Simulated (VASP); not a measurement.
A 63-atom supercell of BN (zinc blende) holds Si on the N site with a neighbouring B vacancy in charge state +0. It is relaxed twice in the fixed host cell: without spin polarisation (closed shell, 0 μB), and spin-polarised with the total moment held at 2 μB. An open-shell singlet was not tried. Level of theory: PBE GGA, VASP's PBE PAW potentials (set 64) (plane waves; VASP). Numerical set-up: PREC = Normal, LREAL = Auto, ISYM = 0, EDIFF = 1E-5, 400 eV cut-off, 1×1×1 Γ-centred mesh, Gaussian smearing of 0.050 eV, potentials B N Si.

The supercell is sampled at Γ alone, which is coarse: total energies, pressure and levels can be off, energies of defects by several tenths of an eV.

Problem. Which of these two states lies lower, and by how much in this set-up?

Solution. The state with 2 μB lies lower, by 0.26 eV.

The cell is a supercell with a defect, built from BN (zinc blende).
